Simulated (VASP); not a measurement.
# CH₂IF, self-consistent run: which settings are enough?

CH₂IF, molecule in box, 5 atoms in the cell. PBE; PAW potentials F, C, I, H (PBE set). VASP 6.6.1. The cell is changed on purpose: last atom moved by 0.04 Å along z.

Wanted: energy within 2 meV/atom.

What the run is for: energy; Accuracy asked: standard.

POSCAR:
```
H2CIF
1.0
   12.0000000000      0.0000000000      0.0000000000
    0.0000000000     11.0000000000      0.0000000000
    0.0000000000      0.0000000000     12.0000000000
F C I H
1 1 1 2
Direct
    0.6189416700      0.5847681800      0.4753750000
    0.5326333300      0.5097681800      0.4986166700
    0.3832250000      0.5699500000      0.4179833300
    0.5499250000      0.4190500000      0.4669000000
    0.5156916700      0.5104863600      0.5910166600
```

The series start from Plane-wave cutoff (eV): 520; Bands in all (NBANDS): 23; Aspherical gradient terms in the spheres (LASPH): yes; Projection operators (LREAL): False; Support grid and gradient cutoff: ADDGRID=False GGA_COMPAT=False. Each series keeps the choices made before it, and each single choice may use up half of a tolerance.

## Plane-wave cutoff (eV)

| Plane-wave cutoff (eV) | Energy less reference (meV/atom) | SCF iterations | Time (s) |
|---|---|---|---|
| 400 | 0.7 | 27 | 64 |
| 460 | 2.9 | 26 | 89 |
| 520 | 3.1 | 26 | 127 |
| 600 | 1.8 | 26 | 123 |
| 720 (reference) | 0.0 | 26 | 164 |

Chosen: 720; the next looser run is off by more than half of the tolerance, so convergence isn't shown beyond this value.

## Bands in all (NBANDS)

| Bands in all (NBANDS) | Energy less reference (meV/atom) | SCF iterations |
|---|---|---|
| 11 | 0.0 | 27 |
| 12 | 0.0 | 26 |
| 14 | 0.0 | 26 |
| 16 | 0.0 | 26 |
| 23 | 0.0 | 26 |
| 36 (reference) | 0.0 | 27 |

Chosen: 11, the loosest value from which every tighter one stays within half of the tolerance.

## Aspherical gradient terms in the spheres (LASPH)

| Aspherical gradient terms in the spheres (LASPH) | Energy less reference (meV/atom) | SCF iterations | Time (s) |
|---|---|---|---|
| yes | 0.0 | 27 | 147 |
| no | 3.7 | 27 | 160 |

Chosen: yes; no other choice that stays within half of the tolerance saves 30 % of the time.

## Projection operators (LREAL)

| Projection operators (LREAL) | Energy less reference (meV/atom) | SCF iterations | Time (s) |
|---|---|---|---|
| False | 0.0 | 27 | 147 |
| Auto, ROPT -0.0001 | -0.2 | 27 | 163 |
| Auto, ROPT -0.00025 | -0.3 | 27 | 165 |
| Auto, ROPT -0.0005 | -0.1 | 27 | 158 |
| Auto, ROPT -0.001 | 0.0 | 27 | 167 |
| Auto, ROPT -0.002 | -0.3 | 27 | 168 |

Chosen: False.

## All choices together

| Input | Energy less reference (meV/atom) | Time (s) |
|---|---|---|
| the program's defaults (naive) | 4.8 | 19 |
| chosen settings | 0.0 | 147 |
| reference settings throughout | 0.0 | 288 |

The chosen settings stay within the tolerance of the reference run, but the reference itself isn't shown to be converged in: Plane-wave cutoff (eV).

## The input

INCAR:
```
ADDGRID = F
ALGO = Normal
EDIFF = 1E-6
EFERMI = MIDGAP
ENCUT = 720
GGA = PE
GGA_COMPAT = F
ISIF = 0
ISMEAR = 0
LASPH = T
LCHARG = F
LREAL = F
LWAVE = F
NBANDS = 11
NELM = 120
NELMDL = -8
PREC = Accurate
SIGMA = 0.03
```

KPOINTS:
```
k-points
0
Gamma
  1 1 1
```

Commands:
```
cat potpaw_PBE.64/F/POTCAR potpaw_PBE.64/C/POTCAR potpaw_PBE.64/I/POTCAR potpaw_PBE.64/H/POTCAR > POTCAR
mpirun -np 1 vasp_gam > vasp.out
```

The chosen input took VASP 6.6.1 147 s on 1 core (AMD EPYC 7R13 (Zen 3)), a shared host.

## An input that fails: mixing far too strong

VASP's message: ERROR FEXCP: supplied Exchange-correletion table is too small, maximal index : 6418.

Changes against the starting input:
```
- NELM = 120
+ NELM = 87
+ IMIX = 1
+ AMIX = 2.5
+ BMIX = 0.0001
```
